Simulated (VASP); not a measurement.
Computed with PBE GGA, VASP's PBE PAW potentials (set 64) (plane waves; VASP).

A VASP calculation is set up with these files.

INCAR:
```
SYSTEM = In31P31
PREC = Normal
ENCUT = 400
EDIFF = 1E-5
NELM = 100
ALGO = Fast
LREAL = Auto
LASPH = .TRUE.
ISMEAR = 0
SIGMA = 0.05
GGA = PE
LMAXMIX = 4
LWAVE = .TRUE.
LCHARG = .FALSE.
NELMIN = 4
ISYM = 0
IBRION = 2
ISIF = 2
NSW = 60
EDIFFG = -0.03
```

KPOINTS:
```
kpoints
0
G
 1 1 1
0 0 0
```

File POSCAR:
```
In31P31
1.0
 11.9995217336   0.0000000000   0.0000000000
  0.0000000000  11.9995217336   0.0000000000
  0.0000000000   0.0000000000  11.9995217336
In P
31 31
direct
  0.5000000000   0.0000000000   0.0000000000
  0.7500000000   0.2500000000   0.0000000000
  0.7500000000   0.0000000000   0.2500000000
  0.0000000000   0.0000000000   0.0000000000
  0.2500000000   0.2500000000   0.0000000000
  0.5000000000   0.5000000000   0.0000000000
  0.7500000000   0.7500000000   0.0000000000
  0.2500000000   0.0000000000   0.2500000000
  0.5000000000   0.2500000000   0.2500000000
  0.7500000000   0.5000000000   0.2500000000
  0.5000000000   0.0000000000   0.5000000000
  0.7500000000   0.2500000000   0.5000000000
  0.7500000000   0.0000000000   0.7500000000
  0.0000000000   0.5000000000   0.0000000000
  0.2500000000   0.7500000000   0.0000000000
  0.0000000000   0.2500000000   0.2500000000
  0.2500000000   0.5000000000   0.2500000000
  0.5000000000   0.7500000000   0.2500000000
  0.0000000000   0.0000000000   0.5000000000
  0.2500000000   0.2500000000   0.5000000000
  0.7500000000   0.7500000000   0.5000000000
  0.2500000000   0.0000000000   0.7500000000
  0.5000000000   0.2500000000   0.7500000000
  0.7500000000   0.5000000000   0.7500000000
  0.0000000000   0.7500000000   0.2500000000
  0.0000000000   0.5000000000   0.5000000000
  0.2500000000   0.7500000000   0.5000000000
  0.0000000000   0.2500000000   0.7500000000
  0.2500000000   0.5000000000   0.7500000000
  0.5000000000   0.7500000000   0.7500000000
  0.0000000000   0.7500000000   0.7500000000
  0.6250000000   0.1250000000   0.1250000000
  0.8750000000   0.3750000000   0.1250000000
  0.8750000000   0.1250000000   0.3750000000
  0.1250000000   0.1250000000   0.1250000000
  0.3750000000   0.3750000000   0.1250000000
  0.6250000000   0.6250000000   0.1250000000
  0.8750000000   0.8750000000   0.1250000000
  0.3750000000   0.1250000000   0.3750000000
  0.8750000000   0.6250000000   0.3750000000
  0.6250000000   0.1250000000   0.6250000000
  0.8750000000   0.3750000000   0.6250000000
  0.8750000000   0.1250000000   0.8750000000
  0.1250000000   0.6250000000   0.1250000000
  0.3750000000   0.8750000000   0.1250000000
  0.1250000000   0.3750000000   0.3750000000
  0.3742530000   0.6264100000   0.3710710000
  0.6250000000   0.8750000000   0.3750000000
  0.1250000000   0.1250000000   0.6250000000
  0.3738170000   0.3762290000   0.6227090000
  0.6237440000   0.6267420000   0.6280050000
  0.8750000000   0.8750000000   0.6250000000
  0.3750000000   0.1250000000   0.8750000000
  0.6250000000   0.3750000000   0.8750000000
  0.8750000000   0.6250000000   0.8750000000
  0.1250000000   0.8750000000   0.3750000000
  0.1250000000   0.6250000000   0.6250000000
  0.3750000000   0.8750000000   0.6250000000
  0.1250000000   0.3750000000   0.8750000000
  0.3750000000   0.6250000000   0.8750000000
  0.6250000000   0.8750000000   0.8750000000
  0.1250000000   0.8750000000   0.8750000000
```

POTCAR, in this order: In P (PBE.64 set). Program: vasp_gam.

Problem. What will the output report for the number of irreducible k-points (NKPTS), largest plane-wave count, FFT grid (NGX, NGY, NGZ)?

Solution. 
- number of irreducible k-points (NKPTS) = 1
- largest plane-wave count = 15720
- FFT grid (NGX, NGY, NGZ) = 60 × 60 × 60

The cell is a supercell with a defect, built from InP (zinc blende): vac_In-vac_P. The run is not spin-polarised, so no state with unpaired spins was tried.
